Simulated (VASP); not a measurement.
# Ca2C: band edges, masses and strain, part 3 of 3

Wanted: where the band edges of Ca2C lie, how heavy the carriers are and how strain moves the gap. The cell is generated by rule, not measured, and may not be a known phase.

VASP 6.6.1, plane waves and PAW; the level of theory is named at each step.

So far. Step 3 (Bands on a dense mesh): At 9.9 GPa the cell is away from the equilibrium volume of this level: left free, it would expand.

The structure was built from a prototype and need not be the compound's stable phase.

## (6) Bands with HSE06

This step: HSE06; plane waves and PAW (C, Ca_sv); invented cell (VASP 6.6.1).

A quarter of screened exact exchange corrects much of the semilocal gap error; its cost forces a coarser mesh.

Contents of INCAR:

```
SYSTEM = Ca2C
PREC = Accurate
ENCUT = 520
EDIFF = 1E-06
NELM = 100
ISMEAR = 0
SIGMA = 0.02
LREAL = .FALSE.
ALGO = Normal
LHFCALC = .TRUE.
AEXX = 0.25
GGA = PE
HFSCREEN = 0.2
LASPH = .TRUE.
NBANDS = 18
PRECFOCK = Fast
LORBIT = 11
LWAVE = .FALSE.
LCHARG = .FALSE.
KPAR = 4
ISIF = 2
```

Contents of POSCAR:

```
Ca2C
1.0
    0.0000000000      2.9376700000      2.9376700000
    2.9376700000      0.0000000000      2.9376700000
    2.9376700000      2.9376700000      0.0000000000
C Ca
1 2
Direct
    0.0000000000      0.0000000000      0.0000000000
    0.2500000000      0.2500000000      0.2500000000
    0.7500000000      0.7500000000      0.7500000000
```

Contents of KPOINTS:

```
Automatic mesh
0
Gamma
4 4 4
0 0 0
```

Contents of KPOINTS_OPT:

```
Line mode
8
Line-mode
Reciprocal
  0.00000000   0.00000000   0.00000000 GAMMA
  0.50000000   0.00000000   0.50000000 X

  0.50000000   0.00000000   0.50000000 X
  0.50000000   0.25000000   0.75000000 W

  0.50000000   0.25000000   0.75000000 W
  0.37500000   0.37500000   0.75000000 K

  0.37500000   0.37500000   0.75000000 K
  0.00000000   0.00000000   0.00000000 GAMMA

  0.00000000   0.00000000   0.00000000 GAMMA
  0.50000000   0.50000000   0.50000000 L

  0.50000000   0.50000000   0.50000000 L
  0.62500000   0.25000000   0.62500000 U

  0.62500000   0.25000000   0.62500000 U
  0.50000000   0.25000000   0.75000000 W

  0.50000000   0.25000000   0.75000000 W
  0.50000000   0.50000000   0.50000000 L

  0.50000000   0.50000000   0.50000000 L
  0.37500000   0.37500000   0.75000000 K

  0.62500000   0.25000000   0.62500000 U
  0.50000000   0.00000000   0.50000000 X
```

PAW data sets: C and Ca_sv (LDA family, release 64).

The run starts from files that an earlier step left in the folder.

Launch:

```sh
$ mpirun -np 4 vasp_std
```

The program printed:

```text
[banner, memory and clock lines left out]
running    4 mpi-ranks, on    1 nodes
 distrk:  each k-point on    1 cores,    4 groups
 distr:  one band on    1 cores,    1 groups

 POSCAR found type information on POSCAR C Ca
 POSCAR found :  2 types and       3 ions
 [... a notice as in an earlier step ...]

 LDA part: xc-table for (Slater+PW92), standard interpolation
 found WAVECAR, reading the header
 POSCAR, INCAR and KPOINTS ok, starting setup
 FFT: planning ... GRIDC
 FFT: planning ... GRID_SOFT
 FFT: planning ... GRID
 reading WAVECAR
 the WAVECAR file was read successfully
 initial charge from wavefunction
 entering main loop
       N       E                     dE             d eps       ncg     rms          rms(c)
DAV:   1    -0.125744795263E+02   -0.12574E+02   -0.94991E-01   298   0.521E+00    0.715E-01
DAV:   2    -0.125734334812E+02    0.10460E-02   -0.41107E-02   344   0.148E+00    0.467E-01
DAV:   3    -0.125698136725E+02    0.36198E-02   -0.25992E-02   440   0.743E-01    0.304E-01
DAV:   4    -0.125697631922E+02    0.50480E-04   -0.23445E-03   468   0.217E-01    0.187E-01
DAV:   5    -0.125692911752E+02    0.47202E-03   -0.11511E-03   326   0.133E-01    0.824E-02
DAV:   6    -0.125692679503E+02    0.23225E-04   -0.23360E-04   336   0.645E-02    0.406E-02
DAV:   7    -0.125692374387E+02    0.30512E-04   -0.28665E-05   364   0.297E-02    0.243E-02
DAV:   8    -0.125692326046E+02    0.48341E-05   -0.25720E-05   276   0.199E-02    0.161E-02
DAV:   9    -0.125692323642E+02    0.24035E-06   -0.33244E-06   274   0.122E-02
   1 F= -.12569232E+02 E0= -.12569232E+02  d E =-.107210E-33
 Start KPOINTS_OPT (optional k-point list driver)
k-point batch [1-8\80]
       N       E                     dE             ncg
DAV:   1    -0.925496010444E+03   -0.41907E+04      288
DAV:   2    -0.281784575213E+04   -0.18923E+04      292
DAV:   3    -0.296067735995E+04   -0.14283E+03      526
DAV:   4    -0.296931144917E+04   -0.86341E+01      388
DAV:   5    -0.296965598126E+04   -0.34453E+00      438
DAV:   6    -0.296966539883E+04   -0.94176E-02      392
DAV:   7    -0.296966555855E+04   -0.15972E-03      438
DAV:   8    -0.296966556304E+04   -0.44837E-05      350
DAV:   9    -0.296966556313E+04   -0.95652E-07      306
[...]
k-point batch [73-80\80]
       N       E                     dE             ncg
DAV:   1    -0.975044709894E+03   -0.81101E+04      288
DAV:   2    -0.277771793058E+04   -0.18027E+04      296
DAV:   3    -0.292491799573E+04   -0.14720E+03      514
DAV:   4    -0.293955909554E+04   -0.14641E+02      394
DAV:   5    -0.294017448292E+04   -0.61539E+00      440
DAV:   6    -0.294018832062E+04   -0.13838E-01      410
DAV:   7    -0.294018862877E+04   -0.30815E-03      434
DAV:   8    -0.294018863736E+04   -0.85826E-05      304
DAV:   9    -0.294018863763E+04   -0.27407E-06      280
```

Run time: 16 min. Hardware: 4 MPI ranks of AMD EPYC 7R43, shared host; peak memory 1.1 GiB.

From OUTCAR (step 6):

```text
   k-points           NKPTS =      8   k-points in BZ     NKDIM =     64   number of bands    NBANDS=     18

   NELECT =      24.0000    total number of electrons

  exchange ACFDT corr.  =         0.00000000  see jH, gK, PRB 81, 115126

 E-fermi :   4.3285

 k-point     1 :       0.0000    0.0000    0.0000
  band No.  band energies     occupation
    ...
      8     -18.0912      2.00000
      9      -5.8271      2.00000
     10       2.4249      2.00000
     11       2.4249      2.00000
     12       2.4249      2.00000
     13       6.2178      0.00000
     14       7.0045      0.00000
     15       7.0045      0.00000
     16      12.2527      0.00000
     17      12.2527      0.00000
    ...

  Total        5.2489185      5.2489185      5.2489185     -0.0000000      0.0000000      0.0000000
  in kB      165.8598977    165.8598977    165.8598977     -0.0000000      0.0000000      0.0000000
  external PRESSURE =     165.8598977 kB  Pullay stress =       0.0000000 kB

 POSITION                                       TOTAL-FORCE (eV/Angst)
 -----------------------------------------------------------------------------------
      0.00000      0.00000      0.00000         0.000000      0.000000     -0.000000
      1.46883      1.46883      1.46883         0.000000      0.000000      0.000000
      4.40650      4.40650      4.40650        -0.000000     -0.000000     -0.000000
 -----------------------------------------------------------------------------------
    total drift:                               -0.000000      0.000000     -0.000000

  FREE ENERGIE OF THE ION-ELECTRON SYSTEM (eV)
  ---------------------------------------------------
  free  energy   TOTEN  =       -12.5692323642 eV

  energy  without entropy=      -12.5692323642  energy(sigma->0) =      -12.56923236

[... 7 parts as in an earlier step ...]

[... 9 further parts left out ...]
```

The k-mesh is coarse for exact exchange; levels may shift by about 0.1 eV on a finer one.

This step gave:

- SCF cycles: 9
- free energy (TOTEN): -12.57 eV
- Fermi energy: 4.329 eV
- pressure: 16.59 GPa
- metallic: no
- least gap on mesh and path: 0.6206 eV
- least direct gap on mesh and path: 0.6208 eV
- valence top at k: 0.5, 0.5, 0
- conduction bottom at k: 0.5, 0, 0.5
- least direct gap at k: 0.5, 0.5, 0

The electronic bands at the labelled points (eV, zero at the valence-band top; v1 is the highest filled band, c1 the lowest empty one):

```tsv
point	v4	v3	v2	v1	c1	c2	c3	c4
Γ	-9.99	-1.73	-1.73	-1.73	2.06	2.85	2.85	8.09
0.57 of the way	-9.25	-2.74	-0.70	-0.70	2.22	3.52	5.67	5.70
X	-8.87	-2.47	0.00	0.00	0.62	3.88	4.05	6.60
0.43 of the way	-8.86	-2.23	-0.33	-0.06	0.73	4.07	4.23	6.30
W	-8.85	-1.33	-1.33	-0.13	0.88	4.50	4.50	5.87
0.43 of the way	-8.86	-1.68	-1.00	-0.15	0.94	4.41	4.56	5.72
K	-8.87	-1.87	-0.82	-0.20	1.02	4.34	4.59	5.64
0.57 of the way	-9.46	-2.34	-1.29	-1.14	3.06	3.44	4.25	6.17
Γ	-9.99	-1.73	-1.73	-1.73	2.06	2.85	2.85	8.09
0.43 of the way	-9.61	-2.25	-1.38	-1.38	3.23	3.23	3.69	6.36
L	-9.04	-2.30	-0.71	-0.71	3.82	4.30	4.30	6.23
0.43 of the way	-8.98	-2.06	-0.91	-0.57	2.40	4.53	5.07	5.60
U	-8.87	-1.87	-0.82	-0.20	1.02	4.34	4.59	5.64
0.57 of the way	-8.86	-1.68	-1.00	-0.15	0.94	4.41	4.56	5.72
W	-8.85	-1.33	-1.33	-0.13	0.88	4.50	4.50	5.87
0.57 of the way	-8.97	-1.98	-0.97	-0.51	2.17	4.60	5.11	5.20
L	-9.04	-2.30	-0.71	-0.71	3.82	4.30	4.30	6.26
0.43 of the way	-8.98	-2.06	-0.91	-0.57	2.40	4.53	5.07	5.60
K	-8.87	-1.87	-0.82	-0.20	1.02	4.34	4.59	5.64
jump to U	-8.87	-1.87	-0.82	-0.20	1.02	4.34	4.59	5.64
0.57 of the way	-8.87	-2.35	-0.17	-0.04	0.69	3.98	4.15	6.39
X	-8.87	-2.47	0.00	0.00	0.62	3.88	4.05	6.60
```

Of the projections kept (C, Ca), the largest for each band there; the rest of the weight can lie on other orbitals:

```tsv
point	v4	v3	v2	v1	c1	c2	c3	c4
Γ	C 0.85	Ca 0.51	Ca 0.51	Ca 0.51	C 0.63	Ca 1.00	Ca 1.00	Ca 0.58
X	C 0.83	C 0.51	C 0.71	C 0.71	Ca 0.99	Ca 1.00	Ca 1.00	Ca 1.00
W	C 0.83	C 0.58	C 0.58	C 0.71	Ca 0.89	Ca 0.96	Ca 0.96	Ca 0.97
K	C 0.83	C 0.54	C 0.62	C 0.67	Ca 0.88	Ca 0.93	Ca 1.00	Ca 1.00
Γ	C 0.85	Ca 0.51	Ca 0.51	Ca 0.51	C 0.63	Ca 1.00	Ca 1.00	Ca 0.58
L	C 0.83	C 0.50	C 0.60	C 0.60	Ca 0.64	Ca 1.00	Ca 1.00	Ca 0.95
```

The electronic bands as a text plot (rows in eV, shown from -8.0 to 5.1 only):

```
    4.8 |      +       +++++++            ++++++++ +++ + +++++
    4.3 |   +   ++++++++++ +  +       +++++++ +++++   +++++  ++++
    3.7 |    ++++++         ++       +++++              +      ++
    3.2 | +++                 ++++  ++    ++           + +
    2.6 |++++               ++  ++++        +         +   +
    2.1 |+   ++            +      ++                 +     +
    1.5 |      +          +                  +              +
    1.0 |       +  +++++++                    +++++++        ++
    0.4 |        ++                                            ++
   -0.1 |      ***********                   ********       *****
   -0.6 |    **     *   ****            *****  *     *******  *
   -1.2 |  **        ***  ******     ***     ** ******     ***
   -1.7 |**          * *** *   ******        *****  **     ***
   -2.3 |  *     ****       ****    *********         *****   ***
   -2.8 |   *****
   -3.4 |
   -3.9 |
   -4.5 |
   -5.0 |
   -5.5 |
   -6.1 |
   -6.6 |
   -7.2 |
   -7.7 |
         Γ       X    W  K        Γ      L     U  W     L   K|U X
```

At this level the gap is 0.62 eV.

## (7) Outcome

```yaml
gap_lda: none
gap_with_spin_orbit_coupling: none
gap_hse06_without_spin_orbit_coupling: 0.621 eV
```

What this shows: At this level the bands overlap or touch. HSE06, on a coarser mesh, gives 0.62 eV, a gap that the semilocal functional misses. Masses were not obtained, since there is no gap at this level. The strain response was not obtained, since there is no gap at this level.

[Lines on the potential files, build, host, timing and source positions are cut from VASP's logs without a mark.]

[Logs are printed without paths, hosts, clocks, repeated set-up lines and the standing remarks that a program may print on its own settings, such as how far it seeks lower states.]

[Hosts, paths, dates, database ids (printed as entryN), source tags and the programs' standing remarks are cut or masked in the printed files.]

[In band tables of VASP the shares of atoms and orbitals are scaled to a sum of 1 inside the atoms' spheres.]
